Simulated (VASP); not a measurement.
A cell of Ta (bcc) near equilibrium:

```xyz
1
Lattice="-1.6597 1.6597 1.6597 1.6597 -1.6597 1.6597 1.6597 1.6597 -1.6597" Properties=species:S:1:pos:R:3 pbc="T T T"
Ta     0.0000     0.0000     0.0000
```

These are PBE GGA, VASP's PBE PAW potentials (set 64) (plane waves; VASP 6.6.1) values and carry that method's errors.

```
run               ΔE (meV/atom)    σxx    σyy     σzz  largest shear component, with its sign (GPa)  largest force (eV/Å)
----------------  -------------  -----  -----  ------  --------------------------------------------  --------------------
as it is                    0.0  -0.01  -0.01   -0.01                                          0.00                 0.000
after one change           25.3  -5.52  -5.52  -10.81                                          0.00                 0.000
```
Stress is in GPa, positive when the cell is compressed.

**Question.** Which change was made?
A) uniaxial strain of +4.0 % along z
B) uniaxial strain of -3.0 % along y
C) biaxial strain of -4.0 % in the xz plane
D) uniaxial strain of +1.5 % along x

**Answer.** A, uniaxial strain of +4.0 % along z

The compound is Ta in the bcc structure.
